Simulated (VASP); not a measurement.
Data:

```
CELL_PARAMETERS angstrom
      5.44631     0.00000     0.00000
      0.00000     3.85112     0.00000
      0.00000     0.00000    26.65405
ATOMIC_POSITIONS crystal
  Zn 0.94657 0.00000 0.66474
  Zn 0.51498 0.50000 0.61283
  Zn 0.01336 0.00000 0.53426
  Zn 0.51336 0.50000 0.46574
  Zn 0.01498 0.00000 0.38717
  Zn 0.44657 0.50000 0.33526
  S  0.26430 0.00000 0.60764
  S  0.74938 0.50000 0.68627
  S  0.26140 0.00000 0.46221
  S  0.76140 0.50000 0.53779
  S  0.24938 0.00000 0.31373
  S  0.76430 0.50000 0.39236
```

Computed with PBE GGA, VASP's PBE PAW potentials (set 64) (plane waves; VASP). Numerical set-up: PREC = Normal, 400 eV cut-off, 4×5×1 Γ-centred mesh, Gaussian smearing of 0.050 eV, potentials Zn S.

Q: Predict the energy per atom (σ→0), band gap (on the k-mesh) with the smallest direct gap where there is one.

A: 
| Quantity | Result |
|---|---|
| band gap (on the k-mesh) | 2.28 eV |
| smallest direct gap (on the k-mesh) | 2.28 eV |
| energy per atom (σ→0) | -3.335 eV/atom |

Only differences to runs with the same potentials and settings are physical.

The cell is a thin slab with vacuum, built from ZnS (zinc blende): (110) face.
